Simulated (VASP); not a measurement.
# Rb₈Cl₇: saddle point by the improved dimer method

Rb₈Cl₇, defect, 15 atoms in the cell. PBE, improved dimer method; PAW potentials Rb_sv, Cl (PBE set).

Path: a Cl atom hops into a neighbouring Cl vacancy; Charge of the cell: 1; Atoms free in the vibrations (from 0): 2, 4, 6, 7, 8.

## Input

INCAR.step1:
```
SYSTEM = Rb8Cl7
  PREC = Accurate
  ENCUT = 300
  EDIFF = 1E-7
  ISMEAR = 0
  SIGMA = 0.05
  LREAL = .FALSE.
  LASPH = .TRUE.
  NELM = 100
  ALGO = Normal
  LWAVE = .FALSE.
  LCHARG = .FALSE.
  ISYM = 0
  NELECT = 120.0
  KPAR = 4
  IBRION = 2
  NSW = 100
  ISIF = 2
  EDIFFG = -0.005
  POTIM = 0.5
```

INCAR.step2, as INCAR.step1 but for:
```
- EDIFF = 1E-7
- EDIFFG = -0.005
+ EDIFF = 1E-6
+ EDIFFG = -0.02
```

INCAR.step3, as INCAR.step2 but for:
```
- IBRION = 2
- NSW = 100
- ISIF = 2
- POTIM = 0.5
+ IBRION = 44
+ NSW = 600
```

INCAR.step4, as INCAR.step3 but for:
```
- EDIFF = 1E-6
- IBRION = 44
- NSW = 600
- EDIFFG = -0.02
+ EDIFF = 1E-7
+ IBRION = 5
+ NFREE = 2
+ POTIM = 0.015
+ NSW = 1
```

KPOINTS:
```
k-points
0
Gamma
  2 2 2
```

POSCAR.step1:
```
Rb8Cl7
1.0
    0.0000000000      6.5480000000      6.5480000000
    6.5480000000      0.0000000000      6.5480000000
    6.5480000000      6.5480000000      0.0000000000
Rb Cl
8 7
Direct
    0.0000000000      0.0000000000      0.0000000000
    0.0000000000      0.0000000000      0.5000000000
    0.0000000000      0.5000000000      0.0000000000
    0.0000000000      0.5000000000      0.5000000000
    0.5000000000      0.0000000000      0.0000000000
    0.5000000000      0.0000000000      0.5000000000
    0.5000000000      0.5000000000      0.0000000000
    0.5000000000      0.5000000000      0.5000000000
    0.2500000000      0.2500000000      0.7500000000
    0.2500000000      0.7500000000      0.2500000000
    0.2500000000      0.7500000000      0.7500000000
    0.7500000000      0.2500000000      0.2500000000
    0.7500000000      0.2500000000      0.7500000000
    0.7500000000      0.7500000000      0.2500000000
    0.7500000000      0.7500000000      0.7500000000
```

POSCAR.step2:
```
Rb8Cl7
1.0
    0.0000000000      6.5480000000      6.5480000000
    6.5480000000      0.0000000000      6.5480000000
    6.5480000000      6.5480000000      0.0000000000
Rb Cl
8 7
Direct
    0.0000000000      0.0000000000      0.0000000000
    0.0000000000      0.0000000000      0.5000000000
    0.0000000000      0.5000000000      0.0000000000
    0.0000000000      0.5000000000      0.5000000000
    0.5000000000      0.0000000000      0.0000000000
    0.5000000000      0.0000000000      0.5000000000
    0.5000000000      0.5000000000      0.0000000000
    0.5000000000      0.5000000000      0.5000000000
    0.2500000000      0.2500000000      1.2500000000
    0.2500000000      0.7500000000      0.2500000000
    0.2500000000      0.7500000000      0.7500000000
    0.7500000000      0.2500000000      0.2500000000
    0.7500000000      0.2500000000      0.7500000000
    0.7500000000      0.7500000000      0.2500000000
    0.7500000000      0.7500000000      0.7500000000
```

POSCAR.step3:
```
Rb8Cl7                                  
1.0
    0.0000000000      6.5480000000      6.5480000000
    6.5480000000      0.0000000000      6.5480000000
    6.5480000000      6.5480000000      0.0000000000
Rb Cl
8 7
Direct
    0.9884371021      1.0024752631     -0.0136829826
    0.9946580476      0.9943046420      0.4878389763
    0.9616010740      0.5357562529      0.9806584244
    0.9866627555      0.5122603720      0.4903553360
    0.5376432396      0.9591339269      0.9829374932
    0.5090351029      0.9902362121      0.4849007564
    0.5034579514      0.5069956282      0.9798090719
    0.5028813346      0.5059401226      0.4813416813
    0.2538363901      0.2520738647      0.9810407456
    0.2513383708      0.7474791713      0.2330217380
    0.2524871425      0.7544475045      0.7279465833
    0.7462686648      0.2515389565      0.2353367915
    0.7584250407      0.2428876898      0.7297972136
    0.7541337496      0.7480057921      0.2328222035
    0.7491681986      0.7509113601      0.7280924198

   -0.0486117638     -0.0486115593     -0.0247218141
   -0.0486125112     -0.0486114479      0.0252089089
   -0.0238899252     -0.0234041375     -0.0000000939
   -0.0738197624     -0.0733332403      0.0000007203
   -0.0234038445     -0.0238916278     -0.0000002384
   -0.0733341254     -0.0738197887     -0.0000005468
   -0.0486126996     -0.0486131333     -0.0252068429
   -0.0486121223     -0.0486123726      0.0247220984
    0.6805710593      0.6805699291     -0.0000005484
   -0.0486125570     -0.0486109089     -0.0000015097
   -0.0486126661     -0.0486126779     -0.0000002651
   -0.0486102345     -0.0486114080     -0.0000000111
   -0.0486141082     -0.0486123725      0.0000016051
   -0.0486122160     -0.0486124995     -0.0000007814
   -0.0486125233     -0.0486127548     -0.0000006808
```

POSCAR.step4:
```
Rb8Cl7
1.0
    0.0000000000      6.5480000000      6.5480000000
    6.5480000000      0.0000000000      6.5480000000
    6.5480000000      6.5480000000      0.0000000000
Rb Cl
8 7
Selective dynamics
Direct
    0.0083584873      0.0082213160      0.0048749711  F F F
    0.0076676302      0.0087862670      0.4445196569  F F F
    0.9339791745      0.5639375257      0.9835244695  T T T
    0.0061581261      0.4936152903      0.4836130865  F F F
    0.5628251014      0.9334441888      0.9850606975  T T T
    0.4940202805      0.0067336669      0.4817216378  F F F
    0.4894125316      0.4903647334      0.9609292925  T T T
    0.4901014290      0.4898517312      0.5251300026  T T T
    0.2575488378      0.2575448905      0.9763263860  T T T
    0.2730051483      0.7128246563      0.2403663267  F F F
    0.2258615873      0.7897740950      0.7248077509  F F F
    0.7128284255      0.2739841674      0.2392512208  F F F
    0.7888494045      0.2256541066      0.7260001794  F F F
    0.7503876977      0.7492803913      0.2663370495  F F F
    0.7490303031      0.7504297325      0.6997537245  F F F
```

POSCAR.step5:
```
Rb8Cl7
1.0
    0.0000000000      6.5480000000      6.5480000000
    6.5480000000      0.0000000000      6.5480000000
    6.5480000000      6.5480000000      0.0000000000
Rb Cl
8 7
Selective dynamics
Direct
    0.9999998842      0.9999999285      0.0000000673  F F F
    0.9913575029      0.9913575112      0.5086425604  F F F
    0.9913575283      0.5086424878      0.9913574929  T T T
    0.9913575274      0.5086424340      0.5086424606  F F F
    0.5086424660      0.9913575378      0.9913575541  T T T
    0.5086424626      0.9913576418      0.5086423681  F F F
    0.5086425683      0.5086424397      0.9913575059  T T T
    0.4999999763      0.5000000945      0.4999999990  T T T
    0.2499999377      0.2499999752      0.7500000420  T T T
    0.2500000028      0.7500000108      0.2499999695  F F F
    0.2499999945      0.7500000082      0.7500000370  F F F
    0.7500000586      0.2499999787      0.2499999564  F F F
    0.7500000334      0.2499999451      0.7500000247  F F F
    0.7500000437      0.7500000143      0.2499999686  F F F
    0.7500000133      0.7499999924      0.7499999937  F F F
```

Commands (each step's output is kept before the next begins):
```
cat potpaw_PBE.64/Rb_sv/POTCAR potpaw_PBE.64/Cl/POTCAR > POTCAR
cp INCAR.step1 INCAR
cp POSCAR.step1 POSCAR
mpirun -np 8 vasp_std > vasp.out
cp INCAR.step2 INCAR
cp POSCAR.step2 POSCAR
mpirun -np 8 vasp_std > vasp.out
# the block under the positions in POSCAR is the starting axis: the straight line between the two relaxed ends
cp INCAR.step3 INCAR
cp POSCAR.step3 POSCAR
mpirun -np 8 vasp_std > vasp.out
# POSCAR: the saddle point
cp INCAR.step4 INCAR
cp POSCAR.step4 POSCAR
mpirun -np 8 vasp_std > vasp.out
# POSCAR: the relaxed minimum
cp POSCAR.step5 POSCAR
mpirun -np 8 vasp_std > vasp.out
```

## Result

- Barrier (eV): 0.672
- Barrier with zero-point energies (eV): 0.666
- Imaginary frequency (cm⁻¹): 58
- Imaginary modes at the saddle: 1
- Attempt frequency (THz): 15.6
- Force evaluations of the dimer: 69
- Largest force left (eV/Å): 0.0092
- Ionic steps, all stages: 142
- Electronic steps, all stages: 1024

Vibrations (cm⁻¹; a negative value is imaginary):

| Mode | Minimum | Saddle |
|---|---|---|
| 1 | 126 | 241 |
| 2 | 124 | 142 |
| 3 | 113 | 92 |
| 4 | 94 | 88 |
| 5 | 88 | 84 |
| 6 | 86 | 81 |
| 7 | 80 | 70 |
| 8 | 78 | 66 |
| 9 | 77 | 62 |
| 10 | 70 | 60 |
| 11 | 70 | 51 |
| 12 | 68 | 51 |
| 13 | 66 | 41 |
| 14 | 63 | 29 |
| 15 | 61 | -58 |

Harmonic rate, classical:

| Temperature (K) | Jumps per second |
|---|---|
| 300 | 79 |
| 600 | 3.5e+07 |
| 900 | 2.7e+09 |

The cell is RbCl (16 atoms) with one Cl atom missing.

Limits: the cell holds 15 atoms, so the vacancy or interstitial meets its own images and the barrier isn't that of a lone defect; the cell is charged against a uniform background; the barrier compares two equally charged cells; the attempt frequency counts five atoms alone, the hopping one and four around it, while all others are held.

VASP 6.6.1 took 1981 s on 8 cores (Intel Xeon 6975P-C (Granite Rapids)), a shared host.
